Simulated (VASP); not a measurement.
Method: PBE GGA, VASP's PBE PAW potentials (set 64) (plane waves; VASP 6.6.1).

VASP ran on this input.

INCAR:
```
LWAVE=.FALSE.
LCHARG=.FALSE.
LASPH=.TRUE.   ! aspherical one-centre terms
ALGO=Fast   ! Davidson, then RMM-DIIS
LREAL=Auto   ! projection in real space or not
SYSTEM=Al35MgN36
ISMEAR=0
NSW=60
PREC=Normal
GGA=PE
EDIFF=1E-5   ! SCF stop (eV)
ENCUT=400
SIGMA=0.05
ISIF=2   ! forces and stress, cell fixed
NELMIN=4
IBRION=2
NELM=100   ! most electronic steps
EDIFFG=-0.03   ! ionic stop
ISYM=0
NELECT=290.0
```

**KPOINTS**
```
K-points
0
gamma
1 1 1
```

File POSCAR:
```
Al35MgN36
1
    4.6932676572    -8.1289780179     0.0000000000
    4.6932676572     8.1289780179     0.0000000000
    0.0000000000     0.0000000000    10.0192026156
Al N Mg
35 36 1
Direct
  0.2222220000   0.1111110000   0.2500000000
  0.1111110000   0.2222220000   0.0000000000
  0.2222220000   0.1111110000   0.7500000000
  0.1074920000   0.2211480000   0.4992230000
  0.2160250000   0.4413550000   0.2456200000
  0.1111110000   0.5555560000   0.0000000000
  0.2261980000   0.4435630000   0.7485270000
  0.1102230000   0.5539940000   0.5047900000
  0.2222220000   0.7777780000   0.2500000000
  0.1111110000   0.8888890000   0.0000000000
  0.2222220000   0.7777780000   0.7500000000
  0.1111110000   0.8888890000   0.5000000000
  0.5555560000   0.1111110000   0.2500000000
  0.4444440000   0.2222220000   0.0000000000
  0.5555560000   0.1111110000   0.7500000000
  0.4461870000   0.2184350000   0.4975870000
  0.5575620000   0.4476980000   0.2541090000
  0.4444440000   0.5555560000   0.0000000000
  0.5496770000   0.4399160000   0.7536330000
  0.5604160000   0.7820530000   0.2489140000
  0.4444440000   0.8888890000   0.0000000000
  0.5492350000   0.7739550000   0.7529260000
  0.4447030000   0.8860210000   0.4976180000
  0.8888890000   0.1111110000   0.2500000000
  0.7777780000   0.2222220000   0.0000000000
  0.8888890000   0.1111110000   0.7500000000
  0.7777780000   0.2222220000   0.5000000000
  0.8888890000   0.4444440000   0.2500000000
  0.7777780000   0.5555560000   0.0000000000
  0.8888890000   0.4444440000   0.7500000000
  0.7757790000   0.5529830000   0.4973000000
  0.8888890000   0.7777780000   0.2500000000
  0.7777780000   0.8888890000   0.0000000000
  0.8888890000   0.7777780000   0.7500000000
  0.7772740000   0.8904390000   0.5000910000
  0.2222220000   0.1111110000   0.4410000000
  0.1111110000   0.2222220000   0.1910000000
  0.2222220000   0.1111110000   0.9410000000
  0.1111110000   0.2222220000   0.6910000000
  0.2230740000   0.4445940000   0.4363420000
  0.1111110000   0.5555560000   0.1910000000
  0.2222220000   0.4444440000   0.9410000000
  0.1111110000   0.5555560000   0.6910000000
  0.2222220000   0.7777780000   0.4410000000
  0.1111110000   0.8888890000   0.1910000000
  0.2222220000   0.7777780000   0.9410000000
  0.1111110000   0.8888890000   0.6910000000
  0.5555560000   0.1111110000   0.4410000000
  0.4444440000   0.2222220000   0.1910000000
  0.5555560000   0.1111110000   0.9410000000
  0.4444440000   0.2222220000   0.6910000000
  0.5518680000   0.4441120000   0.4381250000
  0.4435780000   0.5518850000   0.1884750000
  0.5555560000   0.4444440000   0.9410000000
  0.4471160000   0.5579420000   0.6930150000
  0.5553170000   0.7723350000   0.4416610000
  0.4444440000   0.8888890000   0.1910000000
  0.5555560000   0.7777780000   0.9410000000
  0.4444440000   0.8888890000   0.6910000000
  0.8888890000   0.1111110000   0.4410000000
  0.7777780000   0.2222220000   0.1910000000
  0.8888890000   0.1111110000   0.9410000000
  0.7777780000   0.2222220000   0.6910000000
  0.8888890000   0.4444440000   0.4410000000
  0.7777780000   0.5555560000   0.1910000000
  0.8888890000   0.4444440000   0.9410000000
  0.7777780000   0.5555560000   0.6910000000
  0.8888890000   0.7777780000   0.4410000000
  0.7777780000   0.8888890000   0.1910000000
  0.8888890000   0.7777780000   0.9410000000
  0.7777780000   0.8888890000   0.6910000000
  0.4395930000   0.5552440000   0.4992620000
```

POTCAR, in this order: Al N Mg (PBE.64 set). Program: vasp_gam.

At this cut-off the stress carries a Pulay error, which pulls relaxed volumes low. The cell is charged, with a uniform compensating background. The supercell is sampled at Γ alone, which is coarse: total energies, pressure and levels can be off, energies of defects by several tenths of an eV.

### Question
Estimate the energy per atom (σ→0).

### Answer

```
Property                       Result
---------------------  --------------
energy per atom (σ→0)  -6.964 eV/atom
```

**OSZICAR**
```
...
  11 F= -.50139201E+03 E0= -.50139201E+03  d E =-.233607E-02
       N       E                     dE             d eps       ncg     rms          rms(c)
DAV:   1    -0.501392646523E+03   -0.63069E-03   -0.23151E-01   376   0.123E+00    0.757E-02
RMM:   2    -0.501392885822E+03   -0.23930E-03   -0.35377E-03   364   0.135E-01    0.403E-02
RMM:   3    -0.501392876577E+03    0.92453E-05   -0.43764E-04   366   0.480E-02    0.251E-02
RMM:   4    -0.501392867823E+03    0.87544E-05   -0.13407E-04   359   0.240E-02    0.816E-03
RMM:   5    -0.501392870049E+03   -0.22264E-05   -0.24173E-05   239   0.960E-03
  12 F= -.50139287E+03 E0= -.50139287E+03  d E =-.858481E-03
```

The cell is a supercell with a defect, built from AlN (wurtzite): Mg_Al, charge -3. Mg on an Al site is a single acceptor and takes up only one of the three added electrons. The other two sit at the bottom of the host's conduction band, so this isn't a true charge state of the defect, and they raise the total energy. The run is not spin-polarised, so no state with unpaired spins was tried.
